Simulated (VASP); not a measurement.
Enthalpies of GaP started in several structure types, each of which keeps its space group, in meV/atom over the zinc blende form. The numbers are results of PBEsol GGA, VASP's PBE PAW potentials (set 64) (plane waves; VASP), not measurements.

```json
[
 {"P (GPa)": "0", "zinc blende": "0", "rock salt": "346", "wurtzite": "9", "CsCl type": "677", "NiAs type": "382"},
 {"P (GPa)": "5", "zinc blende": "0", "rock salt": "239", "wurtzite": "9", "CsCl type": "547", "NiAs type": "280"},
 {"P (GPa)": "10", "zinc blende": "0", "rock salt": "140", "wurtzite": "9", "CsCl type": "423", "NiAs type": "184"},
 {"P (GPa)": "20", "zinc blende": "0", "rock salt": "-43", "wurtzite": "8", "CsCl type": "190", "NiAs type": "8"},
 {"P (GPa)": "30", "zinc blende": "0", "rock salt": "-209", "wurtzite": "7", "CsCl type": "-29", "NiAs type": "-150"},
 {"P (GPa)": "45", "zinc blende": "0", "rock salt": "-437", "wurtzite": "5", "CsCl type": "-335", "NiAs type": "-374"}
]
```

Which of these forms is stable at each pressure?

The zinc blende form is lowest at zero pressure; rock salt takes over from zinc blende near 18 GPa (by linear interpolation, static lattice, among these forms alone).

Structures that changed their space group on the way, and pressures that one of them lacks, are left out.
